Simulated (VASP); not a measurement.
The cell holds one Al$_{3}$Sc (L1_2) (100) slab, with vacuum along c, ions free to move until forces fall under 0.03 eV/Å, no reconstruction beyond this cell, dipole correction on.

Here is the system:

```yaml
crystal:
  lattice:
    - [4.10698, 0.00000, 0.00000]
    - [0.00000, 4.10698, 0.00000]
    - [0.00000, 0.00000, 31.45348]
  atoms:
    - { symbol: Sc, position: [0.00000, 0.00000, 0.27089] }
    - { symbol: Sc, position: [0.00000, 0.00000, 0.40170] }
    - { symbol: Sc, position: [0.00000, 0.00000, 0.53249] }
    - { symbol: Sc, position: [0.00000, 0.00000, 0.66243] }
    - { symbol: Al, position: [0.50000, 0.50000, 0.27332] }
    - { symbol: Al, position: [0.00000, 0.50000, 0.33570] }
    - { symbol: Al, position: [0.50000, 0.00000, 0.33570] }
    - { symbol: Al, position: [0.50000, 0.50000, 0.40231] }
    - { symbol: Al, position: [0.00000, 0.50000, 0.46718] }
    - { symbol: Al, position: [0.50000, 0.00000, 0.46718] }
    - { symbol: Al, position: [0.50000, 0.50000, 0.53247] }
    - { symbol: Al, position: [0.00000, 0.50000, 0.59767] }
    - { symbol: Al, position: [0.50000, 0.00000, 0.59767] }
    - { symbol: Al, position: [0.50000, 0.50000, 0.66417] }
    - { symbol: Al, position: [0.00000, 0.50000, 0.72955] }
    - { symbol: Al, position: [0.50000, 0.00000, 0.72955] }
```

The numbers are results of PBE GGA, VASP's PBE PAW potentials (set 64) (plane waves; VASP 6.6.1), not measurements. Numerical set-up: 400 eV cut-off, 7×7×1 Γ-centred mesh, first-order Methfessel-Paxton smearing of 0.10 eV, potentials Sc_sv Al.

Slab and bulk use different k-meshes, so the surface energy is good to a few per cent at best.

```yaml
surface energy (mean of the two faces): 83 meV/Å^2
work_function: 4.37 eV at the top face and 3.75 eV at the bottom face
band gap (on the k-mesh): none (metal, semimetal or under 0.01 eV)
```

The cell is a thin slab with vacuum, built from Al3Sc (L1_2): (100) face.
